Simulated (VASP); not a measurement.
# CH₂BrF: constrained RPA: how the levels kept from screening move one pair's Coulomb integrals

CH₂BrF, molecule in box, 5 atoms in the cell. PBE, constrained RPA for the effective Coulomb interaction; PAW potentials F_GW, C_GW, Br_GW, H_GW (PBE set).

Room added around the molecule (Å): 8; Target states: HOMO and LUMO; Empty bands asked for: 305; Cutoff of the response function (eV): 80.

## Input

INCAR.step1:
```
SYSTEM = H2CBrF
ENCUT = 490
PREC = Accurate
ISMEAR = -1
SIGMA = 0.02
LASPH = .True.
EDIFF = 1E-7
GGA = PE
ALGO = Normal
NELM = 150
LWAVE = .True.
LCHARG = .False.
```

INCAR.step2, as INCAR.step1 but for:
```
- NELM = 150
+ NELM = 40
+ NELMIN = 12
+ NBANDS = 315
+ LOPTICS = .True.
```

INCAR.step3:
```
SYSTEM = H2CBrF
ENCUT = 490
PREC = Accurate
ISMEAR = -1
SIGMA = 0.02
LASPH = .True.
GGA = PE
ALGO = CRPA
NBANDS = 316
ENCUTGW = 80
PRECFOCK = Fast
LOCALIZED_BASIS = BLOCH
LWAVE = .False.
LCHARG = .False.
NTARGET_STATES = 10 11
```

INCAR.step4, as INCAR.step3 but for:
```
+ NCRPA_BANDS = 10 11
```

INCAR.step5 to INCAR.step6 change the same tag again: NCRPA_BANDS = 9 10 11 12, 8 9 10 11 12 13.

KPOINTS:
```
k-points
0
Gamma
  1 1 1
```

POSCAR:
```
H2CBrF
1.0
   10.3500000000      0.0000000000      0.0000000000
    0.0000000000      9.8800000000      0.0000000000
    0.0000000000      0.0000000000      9.9300000000
F C Br H
1 1 1 2
Direct
    0.6019806800      0.5953593100      0.5053675700
    0.5501062800      0.4701164000      0.4966666700
    0.3863478300      0.4756022200      0.4028298100
    0.6136521700      0.4046406900      0.4385599200
    0.5308115900      0.4311690300      0.5971701900
```

Commands (each step's output is kept before the next begins):
```
cat potpaw_PBE.64/F_GW/POTCAR potpaw_PBE.64/C_GW/POTCAR potpaw_PBE.64/Br_GW/POTCAR potpaw_PBE.64/H_GW/POTCAR > POTCAR
cp INCAR.step1 INCAR
mpirun -np 4 vasp_std > vasp.out
cp INCAR.step2 INCAR
mpirun -np 4 vasp_std > vasp.out
cp INCAR.step3 INCAR
mpirun -np 4 vasp_std > vasp.out
rm WFULL*.tmp
cp INCAR.step4 INCAR
mpirun -np 4 vasp_std > vasp.out
rm WFULL*.tmp
cp INCAR.step5 INCAR
mpirun -np 4 vasp_std > vasp.out
rm WFULL*.tmp
cp INCAR.step6 INCAR
mpirun -np 4 vasp_std > vasp.out
```

## Result

- Smallest screened Coulomb mean in the table (eV): 7.38
- Largest (eV): 7.51

The same integrals with different levels kept from screening:

| Transitions left out of the screening | Number of target states | Screened Coulomb mean (eV) | Screened exchange between states (eV) | Bare exchange between states (eV) |
|---|---|---|---|---|
| nothing | 2 | 7.38 | 0.24 | 0.38 |
| HOMO and LUMO (bands 10 to 11) | 2 | 7.38 | 0.27 | 0.38 |
| HOMO-1 to LUMO+1 (bands 9 to 12) | 2 | 7.38 | 0.27 | 0.38 |
| HOMO-2 to LUMO+2 (bands 8 to 13) | 2 | 7.51 | 0.27 | 0.38 |

Target levels:

| Band | Energy (eV) | Occupation |
|---|---|---|
| 10 | -6.58 | 1.00 |
| 11 | -1.03 | 0.00 |

VASP 6.6.1 took 258 s on 4 cores (AMD EPYC 7R13 (Zen 3)), a shared host.
